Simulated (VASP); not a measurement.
Method: optB86b-vdW, VASP's PBE PAW potentials (set 64) (plane waves; VASP).

A VASP calculation is set up with these files.

POSCAR:
```
Be2C
1
    0.0000000000     2.2104095913     2.2104095913
    2.2104095913     0.0000000000     2.2104095913
    2.2104095913     2.2104095913     0.0000000000
Be C
2 1
Direct
  0.2500000000   0.2500000000   0.2500000000
  0.7500000000   0.7500000000   0.7500000000
  0.0000000000   0.0000000000   0.0000000000
```

File KPOINTS:
```
K-points
0
gamma
9 9 9
0 0 0
```

**INCAR**
```
SYSTEM = Be2C
PREC = Accurate
ENCUT = 520
EDIFF = 1E-7
NELM = 100
ALGO = Normal
LREAL = .FALSE.
LASPH = .TRUE.
ISMEAR = 0
SIGMA = 0.05
GGA = MK
PARAM1 = 0.1234
PARAM2 = 1.0
LUSE_VDW = .TRUE.
AGGAC = 0.0
LWAVE = .FALSE.
LCHARG = .FALSE.
ISIF = 2
```

POTCAR, in this order: Be C (PBE.64 set). Program: vasp_std.

Question: What will the output report for the number of irreducible k-points (NKPTS), largest plane-wave count, number of space-group operations, FFT grid (NGX, NGY, NGZ)?

Answer: 
```json
{
  "number of irreducible k-points (NKPTS)": "35",
  "largest_plane_wave_count": "592",
  "number_of_space_group_operations": "48",
  "FFT grid (NGX, NGY, NGZ)": "24 × 24 × 24"
}
```

The compound is Be2C in the antifluorite structure. This cell is one point of a volume scan, at 1.06 of the reference volume.
